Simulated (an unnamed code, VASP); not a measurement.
# HfSnS4 (1T-HfS2 under 1T-SnS2, AA') in two plane-wave programs, part 2 of 2

One calculation is typed for both programs; each brings its own data sets. How far apart do they land? Of the first pair: The structure shown is the start of the unnamed-code relaxation below; VASP solves that cell, so the two are compared at the walk's first step.

VASP 6.6.1 and the unnamed code.

So far: Set-up; the unnamed code: relaxation, PBE with D3(BJ); VASP: single point, PBE with D3(BJ), start cell, pair 1.

**4. Differences**

Known differences besides the potentials themselves: the unnamed code cuts the interaction across the vacuum, VASP repeats the sheet with a dipole correction (LDIPOL); the data sets hold 64 valence electrons in the unnamed code (on its default PAW (the set named soft_2) files) and 48 in VASP; the cutoff is 420 eV in the unnamed code and 400 eV in VASP. Total energies have different zeros and are not compared.

Forces (eV/Å; atoms numbered as in POSCAR):

| atom | unnamed code x, y, z | VASP x, y, z |
| --- | --- | --- |
| S1 | 0.000, 0.000, 1.849 | 0.000, 0.000, 1.910 |
| S2 | 0.000, 0.000, -1.811 | 0.000, 0.000, -1.873 |
| S3 | 0.000, 0.000, -6.556 | 0.000, 0.000, -6.529 |
| S4 | 0.000, 0.000, 6.570 | 0.000, 0.000, 6.543 |
| Hf5 | 0.000, 0.000, 0.011 | 0.000, 0.000, 0.011 |
| Sn6 | 0.000, 0.000, -0.063 | 0.000, 0.000, -0.062 |

The forces differ by 22 meV/Å r.m.s., which is 1.0 % of the r.m.s. force of 2.268 eV/Å (both taken over all components). Where the cell holds vacuum, a pressure given here is an average over it and none of the material.

**5. The unnamed code: relaxation, PBE with D3(BJ)**

This run makes the geometry at which the two programs are then compared.

The structure compared here is the end of the unnamed-code relaxation.

This is the run of step 2 again, met here at its other cell.

**6. VASP: single point, PBE with D3(BJ), relaxed cell, pair 2**

The same cell, functional, mesh and smearing now go to VASP, with its own data sets.

File INCAR:

```
SYSTEM = HfSnS4
PREC = Accurate
ENCUT = 400
EDIFF = 1E-06
NELM = 120
ISMEAR = -1
SIGMA = 0.05
LREAL = .FALSE.
ALGO = Normal
GGA = PE
IVDW = 12
NBANDS = 30
LASPH = .TRUE.
LORBIT = 11
LWAVE = .FALSE.
LCHARG = .FALSE.
ISIF = 2
LDIPOL = .TRUE.
IDIPOL = 3
DIPOL = 0.5 0.5 0.507
LVHAR = .TRUE.
GGA_COMPAT = .FALSE.
EFERMI = MIDGAP
NELMDL = -8
KPAR = 2
```

File POSCAR:

```
HfSnS4
1.0
    3.6384901913      0.0000000000      0.0000000000
   -1.8192450956      3.1510249371      0.0000000000
    0.0000000000      0.0000000000     47.0273260323
S Hf Sn
4 1 1
Direct
    0.6666666667      0.3333333333      0.4145420327
    0.3333333333      0.6666666667      0.4759751597
    0.6666666667      0.3333333333      0.5378915469
    0.0000000000      0.0000000000      0.6012884203
    0.0000000000      0.0000000000      0.4452925880
    0.3333333333      0.6666666667      0.5695692078
```

File KPOINTS:

```
Automatic mesh
0
Gamma
12 12 1
0 0 0
```

The projector-augmented-wave data sets are S, Hf_pv and Sn_d (PBE family, release 64).

On the command line:

```console
> mpirun -np 2 vasp_std
```

Numbers of over 12 decimals in the logs are rounded to 6 here.

What it wrote:

```text
[... set-up lines as in an earlier step ...]
 entering main loop
       N       E                     dE             d eps       ncg     rms          rms(c)
DAV:   1     0.347226599494E+03    0.34723E+03   -0.17693E+04  1444   0.101E+03
DAV:   2     0.127267323144E+02   -0.33450E+03   -0.32513E+03  1556   0.242E+02
DAV:   3    -0.362068980416E+02   -0.48934E+02   -0.48429E+02  1334   0.103E+02
DAV:   4    -0.383541903779E+02   -0.21473E+01   -0.21334E+01  1476   0.268E+01
[...]
DAV:  28    -0.360682759232E+02   -0.25078E-05   -0.32923E-08   828   0.504E-04    0.278E-04
DAV:  29    -0.360682772798E+02   -0.13565E-05   -0.23283E-08   822   0.386E-04    0.158E-04
DAV:  30    -0.360682779725E+02   -0.69273E-06   -0.14051E-08   816   0.327E-04
   1 F= -.37737848E+02 E0= -.37737848E+02  d E =-.243248E-06
```

Hardware: 2 MPI ranks of Intel Xeon Platinum 8375C at 2.90GHz (Ice Lake), shared host.

Parts of OUTCAR (step 6):

```text
 Edisp (eV)   -1.66957

  Total      -0.32390    -0.32390    -0.26235    -0.00000     0.00000     0.00000
  in kB      -0.96250    -0.96250    -0.77959    -0.00000     0.00000     0.00000
  external pressure =       -0.90 kB  Pullay stress =        0.00 kB

 POSITION                                       TOTAL-FORCE (eV/Angst)
 -----------------------------------------------------------------------------------
      1.81925      1.05034     19.49480        -0.000000      0.000000      0.065372
     -0.00000      2.10068     22.38384        -0.000000      0.000000     -0.062361
      1.81925      1.05034     25.29560         0.000000     -0.000000      0.003081
      0.00000      0.00000     28.27699         0.000000     -0.000000     -0.005294
      0.00000      0.00000     20.94092        -0.000000     -0.000000     -0.000814
     -0.00000      2.10068     26.78532         0.000000     -0.000000      0.000017
 -----------------------------------------------------------------------------------
    total drift:                                0.000000      0.000001     -0.000049

  FREE ENERGIE OF THE ION-ELECTRON SYSTEM (eV)
  ---------------------------------------------------
  free  energy   TOTEN  =       -37.7378482695 eV

  energy  without entropy=      -37.7378480263  energy(sigma->0) =      -37.73784815

[... 1 part as in an earlier step ...]

[... 2 further parts left out ...]
[key lines of the parts left out:]
E-fermi :  -3.1990
```

**7. Side by side**

What differs besides the data sets and the points named for the pairs above, as far as they apply: the data sets hold 64 valence electrons in the unnamed code (on its default PAW (the set named soft_2) files) and 48 in VASP. Total energies have different zeros and are not compared.

Both answers:

| quantity | unnamed code | VASP | difference |
| --- | --- | --- | --- |
| gap on the k mesh (eV) | 1.242 | 1.267 | -0.025 |

Forces (eV/Å; atoms numbered as in POSCAR):

| atom | unnamed code x, y, z | VASP x, y, z |
| --- | --- | --- |
| S1 | 0.000, 0.000, 0.002 | 0.000, 0.000, 0.065 |
| S2 | 0.000, 0.000, 0.001 | 0.000, 0.000, -0.062 |
| S3 | 0.000, 0.000, -0.003 | 0.000, 0.000, 0.003 |
| S4 | 0.000, 0.000, 0.000 | 0.000, 0.000, -0.005 |
| Hf5 | 0.000, 0.000, 0.000 | 0.000, 0.000, -0.001 |
| Sn6 | 0.000, 0.000, 0.000 | 0.000, 0.000, 0.000 |

The forces differ by 21 meV/Å r.m.s., where the r.m.s. force is 0.001 eV/Å in the unnamed code and 0.021 eV/Å in VASP: the atoms lie near their places of rest in the unnamed code, so a percentage would say little (all taken over all components). A gap on the mesh is an upper bound, since the band edges may lie between its points; neither run holds spin-orbit coupling, which can move the band edges of a compound of Hf. Where the cell holds vacuum, a pressure given here is an average over it and none of the material.

**8. Summary of results**

```json
{"r.m.s. force difference (single point, PBE with D3(BJ), start cell, pair 1)": "0.99 % of the r.m.s. force", "r.m.s. force difference (single point, PBE with D3(BJ), relaxed cell, pair 2)": "21 meV/Å"}
```

In words: The r.m.s. force difference is 21 meV/Å (single point, PBE with D3(BJ), relaxed cell, pair 2), beyond the 12 meV/Å picked in this series as the mark of a large difference. The data sets hold unlike numbers of valence electrons (64 in the unnamed code and 48 in VASP), so part of the differences may come from the potentials. What causes the difference of the single point, PBE with D3(BJ), relaxed cell, pair 2 pair stays open here. How closely two codes agree says nothing of how well the functional describes the real material.

[Lines on the potential files, build, host, timing and source positions are cut from VASP's logs without a mark.]

[Logs are printed without paths, hosts, clocks, repeated set-up lines and the standing remarks that a program may print on its own settings, such as how far it seeks lower states.]

[Hosts, paths, dates, database ids (printed as entryN), source tags and the programs' standing remarks are cut or masked in the printed files.]

[VASP runs that did not converge can be left out without a line of their own.]
